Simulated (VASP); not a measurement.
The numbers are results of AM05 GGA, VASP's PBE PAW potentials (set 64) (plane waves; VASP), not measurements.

The input files of a VASP run:

### INCAR
```
# general
SYSTEM  = VN
PREC    = Accurate
ENCUT   = 520
LREAL   = F
LASPH   = T

# electronic loop
EDIFF   = 1E-7
NELM    = 100
ALGO    = Normal
LMAXMIX = 4

# smearing
ISMEAR  = -5

# functional
GGA     = AM

# ions
ISIF    = 2

# output
LWAVE   = F
LCHARG  = T
LORBIT  = 11
NEDOS   = 601
```

**POSCAR**
```
VN
2.8778230
  0.0000000000   0.7071068622   0.7071068622
  0.7071068622   0.0000000000   0.7071068622
  0.7071068622   0.7071068622   0.0000000000
V N
1 1
Cartesian
  0.0000000000   0.0000000000   0.0000000000
  0.7071068622   0.7071068622   0.7071068622
```

**KPOINTS**
```
Automatic mesh
0
Gamma
17 17 17
0 0 0
```

POTCAR, in this order: V_sv N (PBE.64 set). Program: vasp_std.

What VASP printed:

OSZICAR:
```
       N       E                     dE             d eps       ncg     rms          rms(c)
DAV:   1     0.145299615077E+03    0.14530E+03   -0.10081E+04  4298   0.158E+03
DAV:   2    -0.178989845080E+02   -0.16320E+03   -0.15888E+03  4595   0.425E+02
DAV:   3    -0.250874797741E+02   -0.71885E+01   -0.71233E+01  4718   0.912E+01
DAV:   4    -0.251896797459E+02   -0.10220E+00   -0.10179E+00  4885   0.102E+01
DAV:   5    -0.251908571394E+02   -0.11774E-02   -0.11821E-02  4832   0.999E-01    0.331E+01
DAV:   6    -0.211058313146E+02    0.40850E+01   -0.30868E+01  5514   0.736E+01    0.945E+00
DAV:   7    -0.202218181569E+02    0.88401E+00   -0.72909E+00  5114   0.350E+01    0.105E+01
DAV:   8    -0.201432902427E+02    0.78528E-01   -0.10419E+00  4568   0.157E+01    0.284E+00
DAV:   9    -0.200799407367E+02    0.63350E-01   -0.16365E-01  4911   0.627E+00    0.349E-01
DAV:  10    -0.200798136216E+02    0.12712E-03   -0.91079E-03  4465   0.115E+00    0.261E-01
DAV:  11    -0.200796810333E+02    0.13259E-03   -0.39047E-04  4480   0.285E-01    0.417E-02
DAV:  12    -0.200796864130E+02   -0.53796E-05   -0.15310E-05  4380   0.443E-02    0.286E-02
DAV:  13    -0.200796868852E+02   -0.47227E-06   -0.57131E-06  4460   0.348E-02    0.298E-03
DAV:  14    -0.200796874258E+02   -0.54058E-06   -0.18476E-07  3055   0.479E-03    0.112E-03
DAV:  15    -0.200796872510E+02    0.17485E-06   -0.23319E-08  2145   0.268E-03    0.877E-04
DAV:  16    -0.200796872866E+02   -0.35589E-07   -0.13983E-08  2145   0.168E-03
   1 F= -.20079687E+02 E0= -.20079687E+02  d E =0.000000E+00
```

File OUTCAR:
```
------------------------ aborting loop because EDIFF is reached ----------------------------------------
  FORCE on cell =-STRESS in cart. coord.  units (eV):
  Direction    XX          YY          ZZ          XY          YZ          ZX
  --------------------------------------------------------------------------------------
  Total       -0.0039390     -0.0039390     -0.0039390      0.0000000      0.0000000      0.0000000
  in kB       -0.3744759     -0.3744759     -0.3744759      0.0000000      0.0000000      0.0000000
  external PRESSURE =      -0.3744759 kB  Pullay stress =       0.0000000 kB
  volume of cell :       16.85
      direct lattice vectors                 reciprocal lattice vectors
     0.000000000  2.034928391  2.034928391    -0.245708892  0.245708892  0.245708892
     2.034928391  0.000000000  2.034928391     0.245708892 -0.245708892  0.245708892
     2.034928391  2.034928391  0.000000000     0.245708892  0.245708892 -0.245708892
  FREE ENERGIE OF THE ION-ELECTRON SYSTEM (eV)
  ---------------------------------------------------
  free  energy   TOTEN  =       -20.0796872866 eV

  energy  without entropy=      -20.0796872866  energy(sigma->0) =      -20.07968729

 total charge

# of ion       s       p       d       tot
------------------------------------------
    1        2.251   6.307   3.213  11.772
    2        1.241   2.521   0.000   3.762
--------------------------------------------------
tot          3.492   8.828   3.213  15.534
```
(Selected blocks of OUTCAR.)

For a metal the tetrahedron method with Blöchl corrections gives inexact stress and forces.

The compound is VN in the rock salt structure, which distorts at low temperature. It was relaxed first. The run is not spin-polarised, so no magnetic state was tried. VASP warned that the highest band is occupied, so more bands are needed.
